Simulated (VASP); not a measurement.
```xyz
2
Lattice="0.0000 2.0124 2.0124 2.0124 0.0000 2.0124 2.0124 2.0124 0.0000" Properties=species:S:1:pos:R:3 pbc="T T T"
Li     0.0000     0.0000     0.0000
H      2.0124     2.0124     2.0124
```

The numbers are results of G0W0 on PBE orbitals, VASP's PBE PAW potentials (set 64) (plane waves; VASP 6.6.1), not measurements. Run with PREC = Normal, 500 eV cut-off, 4×4×4 Γ-centred mesh, Gaussian smearing of 0.010 eV, potentials Li_sv_GW H_GW.

The mesh is coarse and the basis finite, so the quasiparticle values are not converged.

NBANDS = 160, ENCUTGW = 200 eV, NOMEGA = 64. The PBE levels (eV) that the step starts from are:

| state | KS energy | filling |
|---|---|---|
| k1 (0.00, 0.00, 0.00), band 1 | -44.81 | 2 |
| k1 (0.00, 0.00, 0.00), band 2 | -5.90 | 2 |
| k1 (0.00, 0.00, 0.00), band 3 | 15.44 | 0 |
| k1 (0.00, 0.00, 0.00), band 4 | 17.23 | 0 |
| k1 (0.00, 0.00, 0.00), band 5 | 17.23 | 0 |
| k1 (0.00, 0.00, 0.00), band 6 | 17.23 | 0 |
| k5 (0.50, 0.25, 0.00), band 1 | -44.76 | 2 |
| k5 (0.50, 0.25, 0.00), band 2 | -2.21 | 2 |
| k5 (0.50, 0.25, 0.00), band 3 | 4.90 | 0 |
| k5 (0.50, 0.25, 0.00), band 4 | 8.36 | 0 |
| k5 (0.50, 0.25, 0.00), band 5 | 11.91 | 0 |
| k5 (0.50, 0.25, 0.00), band 6 | 15.64 | 0 |
| k7 (0.50, 0.50, 0.00), band 1 | -44.75 | 2 |
| k7 (0.50, 0.50, 0.00), band 2 | -0.50 | 2 |
| k7 (0.50, 0.50, 0.00), band 3 | 2.48 | 0 |
| k7 (0.50, 0.50, 0.00), band 4 | 10.24 | 0 |
| k7 (0.50, 0.50, 0.00), band 5 | 10.24 | 0 |
| k7 (0.50, 0.50, 0.00), band 6 | 13.40 | 0 |

Problem. Give the quasiparticle energies and renormalisation factors Z.

Solution. 
```
state                          QP energy (eV)     Z
-----------------------------  --------------  ----
k1 (0.00, 0.00, 0.00), band 1          -52.04  0.72
k1 (0.00, 0.00, 0.00), band 2           -7.44  0.68
k1 (0.00, 0.00, 0.00), band 3           16.04  0.72
k1 (0.00, 0.00, 0.00), band 4           18.04  0.74
k1 (0.00, 0.00, 0.00), band 5           18.04  0.74
k1 (0.00, 0.00, 0.00), band 6           18.04  0.74
k5 (0.50, 0.25, 0.00), band 1          -52.12  0.73
k5 (0.50, 0.25, 0.00), band 2           -3.58  0.73
k5 (0.50, 0.25, 0.00), band 3            5.34  0.76
k5 (0.50, 0.25, 0.00), band 4            8.84  0.74
k5 (0.50, 0.25, 0.00), band 5           12.53  0.75
k5 (0.50, 0.25, 0.00), band 6           16.11  0.74
k7 (0.50, 0.50, 0.00), band 1          -52.15  0.74
k7 (0.50, 0.50, 0.00), band 2           -1.89  0.75
k7 (0.50, 0.50, 0.00), band 3            2.89  0.78
k7 (0.50, 0.50, 0.00), band 4           10.88  0.75
k7 (0.50, 0.50, 0.00), band 5           10.88  0.75
k7 (0.50, 0.50, 0.00), band 6           13.46  0.76
```
On the mesh the gap opens from 2.97 to 4.78 eV.

The compound is LiH in the rock salt structure. This cell is one point of a volume scan, at 0.96 of the reference volume. The k-mesh is coarse (spacing up to 0.68 per Å, 2π included), so the numbers may not be converged in it.
